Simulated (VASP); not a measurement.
Given:

```
CELL_PARAMETERS angstrom
      0.00000     2.39318     2.39318
      2.39318     0.00000     2.39318
      2.39318     2.39318     0.00000
ATOMIC_POSITIONS crystal
  Cu 0.00000 0.00000 0.00000
  F  0.25000 0.25000 0.25000
```

These are r2SCAN meta-GGA, VASP's PBE PAW potentials (set 64) (plane waves; VASP) values and carry that method's errors. Settings: 520 eV cut-off, 15×15×15 Γ-centred mesh, tetrahedra with Blöchl corrections, potentials Cu F.

Q: Give the energies of bands 2 to 10 at the high-symmetry points, in eV from the Fermi level.

A: 
```tsv
band	Γ	X	U	L	W
2	-6.61	-7.60	-7.34	-7.64	-7.12
3	-6.61	-6.61	-6.94	-6.57	-7.11
4	-6.61	-6.61	-6.59	-6.57	-6.66
5	-1.32	-1.24	-1.26	-0.93	-1.24
6	-0.88	-0.86	-0.86	-0.81	-1.02
7	-0.88	-0.69	-0.80	-0.81	-0.72
8	0.02	-0.45	-0.46	-0.26	-0.56
9	0.02	-0.45	-0.34	-0.26	-0.26
10	0.02	4.79	5.75	4.07	6.17
```

It has no gap at this level: it comes out as a metal or semimetal.

The structure was generated: CuF was put into the zinc blende type (F-43m), which need not be its known phase. It was relaxed first, which changed the volume by +32 %.
